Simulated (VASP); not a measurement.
Level of theory: PBE GGA, VASP's PBE PAW potentials (set 64) (plane waves; VASP).

A VASP calculation is set up with these files.

### POSCAR
```
Tl(100) slab
3.5929930
  1.0000000711   0.0000000000   0.0000000000
  0.0000000000   1.5668593515   0.0000000000
  0.0000000000   0.0000000000   8.6653878992
Tl
10
Direct
  0.5000000000   0.5000000000   0.3160188866
  0.0000000000   0.0000000000   0.2862544278
  0.0000000000   0.5000000000   0.4171102549
  0.5000000000   0.0000000000   0.3839719214
  0.5000000000   0.5000000000   0.5162533004
  0.0000000000   0.0000000000   0.4837466996
  0.0000000000   0.5000000000   0.6160280786
  0.5000000000   0.0000000000   0.5828897451
  0.5000000000   0.5000000000   0.7137455722
  0.0000000000   0.0000000000   0.6839811134
```

File KPOINTS:
```
Automatic mesh
0
Gamma
8 5 1
0 0 0
```

INCAR:
```
# general
SYSTEM  = Tl(100) slab
PREC    = Normal
ENCUT   = 400
LREAL   = .FALSE.
LASPH   = .TRUE.

# electronic loop
EDIFF   = 1E-6
NELM    = 100
NELMIN  = 4
ALGO    = Normal
LMAXMIX = 4

# smearing
ISMEAR  = 1
SIGMA   = 0.1

# functional
GGA     = PE

# output
LWAVE   = .FALSE.
LCHARG  = .FALSE.
LORBIT  = 11
LVHAR   = .TRUE.

# other
LDIPOL  = .TRUE.
IDIPOL  = 3
DIPOL   = 0.5 0.5 0.5
```

POTCAR, in this order: Tl_d (PBE.64 set). Program: vasp_std. Read from the step before: WAVECAR.

The resulting files:

OSZICAR:
```
       N       E                     dE             d eps       ncg     rms          rms(c)
DAV:   1    -0.215617930702E+02   -0.21562E+02   -0.12353E-03  2624   0.378E-01    0.627E-02
DAV:   2    -0.215618924763E+02   -0.99406E-04   -0.48466E-03  2802   0.731E-01    0.764E-02
DAV:   3    -0.215610574674E+02    0.83501E-03   -0.11853E-03  2862   0.408E-01    0.619E-03
DAV:   4    -0.215610597543E+02   -0.22869E-05   -0.30307E-05  2626   0.243E-02    0.193E-03
DAV:   5    -0.215610603018E+02   -0.54748E-06   -0.19742E-06  1818   0.454E-03
   1 F= -.21561060E+02 E0= -.21561987E+02  d E =0.277985E-02
```

### OUTCAR
```
------------------------ aborting loop because EDIFF is reached ----------------------------------------
  FORCE on cell =-STRESS in cart. coord.  units (eV):
  Direction    XX          YY          ZZ          XY          YZ          ZX
  --------------------------------------------------------------------------------------
  Total       -2.0280556      0.5676453     -0.7830696      0.0000000      0.0000000      0.0000000
  in kB       -5.1594483      1.4441105     -1.9921579      0.0000000      0.0000000      0.0000000
  external PRESSURE =      -1.9024986 kB  Pullay stress =       0.0000000 kB
  volume of cell :      629.78
      direct lattice vectors                 reciprocal lattice vectors
     3.592993255  0.000000000  0.000000000     0.278319476  0.000000000  0.000000000
     0.000000000  5.629714682  0.000000000     0.000000000  0.177628895  0.000000000
     0.000000000  0.000000000 31.134678064     0.000000000  0.000000000  0.032118527
 POSITION                                       TOTAL-FORCE (eV/Angst)
 -----------------------------------------------------------------------------------
      1.79650      2.81486      9.83915         0.000000      0.000000      0.022017
      0.00000      0.00000      8.91244         0.000000      0.000000      0.014954
      0.00000      2.81486     12.98659         0.000000      0.000000     -0.017155
      1.79650      0.00000     11.95484         0.000000      0.000000      0.028336
      1.79650      2.81486     16.07338         0.000000      0.000000      0.002719
      0.00000      0.00000     15.06130         0.000000      0.000000     -0.002719
      0.00000      2.81486     19.17984         0.000000      0.000000     -0.028336
      1.79650      0.00000     18.14808         0.000000      0.000000      0.017155
      1.79650      2.81486     22.22224         0.000000      0.000000     -0.014954
      0.00000      0.00000     21.29553         0.000000      0.000000     -0.022017
 -----------------------------------------------------------------------------------
    total drift:                                0.000000      0.000000     -0.000000
  FREE ENERGIE OF THE ION-ELECTRON SYSTEM (eV)
  ---------------------------------------------------
  free  energy   TOTEN  =       -21.5610603018 eV

  energy  without entropy=      -21.5638401482  energy(sigma->0) =      -21.56198692

 total charge

# of ion       s       p       d       tot
------------------------------------------
    1        1.189   0.355   9.634  11.178
    2        1.216   0.311   9.639  11.165
    3        1.190   0.356   9.637  11.183
    4        1.183   0.369   9.635  11.186
    5        1.193   0.357   9.636  11.187
    6        1.193   0.357   9.636  11.187
    7        1.183   0.369   9.635  11.186
    8        1.190   0.356   9.637  11.183
    9        1.216   0.311   9.639  11.165
   10        1.189   0.355   9.634  11.178
--------------------------------------------------
tot         11.943   3.494  96.361 111.799
```
(Selected blocks of OUTCAR.)

**OUTCAR**
```
 val. band max:        0.9654617271   @ k =   0.2500   0.2000   0.0000

 cond. band min:       1.0240012758   @ k =   0.2500   0.4000   0.0000


 Fermi energy:         1.0211258280

 k-point     1 :       0.0000    0.0000    0.0000
  band No.  band energies     occupation
      1     -10.7245      2.00000
      2     -10.7219      2.00000
      3     -10.6220      2.00000
      4     -10.5802      2.00000
      5     -10.5720      2.00000
      6     -10.5649      2.00000
      7     -10.5508      2.00000
      8     -10.5383      2.00000
      9     -10.5317      2.00000
     10     -10.5314      2.00000
     11     -10.5294      2.00000
     12     -10.4665      2.00000
     13     -10.4643      2.00000
     14     -10.4617      2.00000
     15     -10.4597      2.00000
     16     -10.4416      2.00000
     17     -10.4233      2.00000
     18     -10.4231      2.00000
     19     -10.4164      2.00000
     20     -10.4123      2.00000
     21     -10.3949      2.00000
     22     -10.3831      2.00000
     23     -10.3727      2.00000
     24     -10.3677      2.00000
     25     -10.3373      2.00000
     26     -10.3328      2.00000
     27     -10.3169      2.00000
     28     -10.3132      2.00000
     29     -10.3083      2.00000
     30     -10.3083      2.00000
     31     -10.3074      2.00000
     32     -10.2550      2.00000
     33     -10.2465      2.00000
     34     -10.2347      2.00000
     35     -10.2277      2.00000
     36     -10.2064      2.00000
     37     -10.1894      2.00000
     38     -10.1697      2.00000
     39     -10.1598      2.00000
     40     -10.1413      2.00000
     41     -10.1179      2.00000
     42     -10.0715      2.00000
     43     -10.0709      2.00000
     44     -10.0659      2.00000
     45     -10.0580      2.00000
     46     -10.0335      2.00000
     47     -10.0302      2.00000
     48     -10.0067      2.00000
     49      -9.9984      2.00000
     50      -9.9503      2.00000
     51      -8.2433      2.00000
...
```

Unless said otherwise, spin-orbit coupling is left out, though it shifts the bands of the heavy elements here.

The cell is a thin slab with vacuum, built from Tl (hcp): (100) face.
